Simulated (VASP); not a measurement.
VASP runs on Ru2W (space group I4/mmm) share one base input (PBE GGA, plane waves, VASP's PBE PAW potentials (set 64)) and change the settings named in each case.

**POSCAR**
```
Ru2W
1
   -1.7227420000     1.7227420000     4.2164840000
    1.7227420000    -1.7227420000     4.2164840000
    1.7227420000     1.7227420000    -4.2164840000
W Ru
1 2
Direct
  0.0000000000   0.0000000000   0.0000000000
  0.3353000000   0.3353000000   0.0000000000
  0.6647000000   0.6647000000   0.0000000000
```

### KPOINTS
```
Automatic mesh
0
G
  7 7 7
0 0 0
```

**INCAR**
```
ALGO=Normal
EDIFF=1E-6
ENCUT=300
GGA=PE
ISIF=2
ISMEAR=0
LASPH=T
LCHARG=F
LMAXMIX=6
LREAL=F
LWAVE=F
NELM=100
PREC=Accurate
SIGMA=0.1
SYSTEM=Ru2W
```

POTCAR, in this order: W_sv Ru_pv (PBE.64 set). Program: vasp_std.

```csv
change,E(σ→0) (eV/atom),pressure (GPa),largest force (eV/Å),−TS (eV)
base run,-9.9586,-24.55,0.648,-0.0360
GGA = PS,-10.7417,(withheld),(withheld),(withheld)
"GGA_COMPAT = .FALSE., LNONCOLLINEAR = .TRUE., LSORBIT = .TRUE., MAGMOM = 0.0 0.0 0.0 0.0 0.0 0.0 0.0 0.0 0.0, program vasp_ncl",-10.3283,(withheld),(withheld),(withheld)
KPOINTS 5×5×5 Γ-centred mesh,-9.9653,-24.79,0.690,-0.0286
```

**Question.** Complete the blanks.

**Answer.** 
- GGA = PS, pressure (GPa): -32.20
- GGA = PS, largest force (eV/Å): 0.663
- GGA = PS, −TS (eV): -0.0362
- GGA_COMPAT = .FALSE., LNONCOLLINEAR = .TRUE., LSORBIT = .TRUE., MAGMOM = 0.0 0.0 0.0 0.0 0.0 0.0 0.0 0.0 0.0, program vasp_ncl, pressure (GPa): -23.99
- GGA_COMPAT = .FALSE., LNONCOLLINEAR = .TRUE., LSORBIT = .TRUE., MAGMOM = 0.0 0.0 0.0 0.0 0.0 0.0 0.0 0.0 0.0, program vasp_ncl, largest force (eV/Å): 0.627
- GGA_COMPAT = .FALSE., LNONCOLLINEAR = .TRUE., LSORBIT = .TRUE., MAGMOM = 0.0 0.0 0.0 0.0 0.0 0.0 0.0 0.0 0.0, program vasp_ncl, −TS (eV): -0.0357

Energies of different potentials or functionals have different zeros.  Unless said otherwise, spin-orbit coupling is left out, though it shifts the bands of the heavy elements here. At 300 eV the pressure can carry a Pulay error. The largest force and −TS are not converged with the k-mesh: going from 5×5×5 to 7×7×7 moves them more than the change of functional or spin-orbit coupling does, so those small shifts hold only for this mesh.

Left out are runs that ran out of time, are held back, or changed the cell or the kind of run, fixed moments of cells without a moment, rows past the twelfth, gaps on odd meshes, pressures of charged cells and columns that move by less than the noise.

The structure was generated: Ru2W was put into an ordered model structure, which need not be its known phase. The cell was not relaxed at this level, forces remain on its atoms, its lattice was scaled by up to 2.5 %.
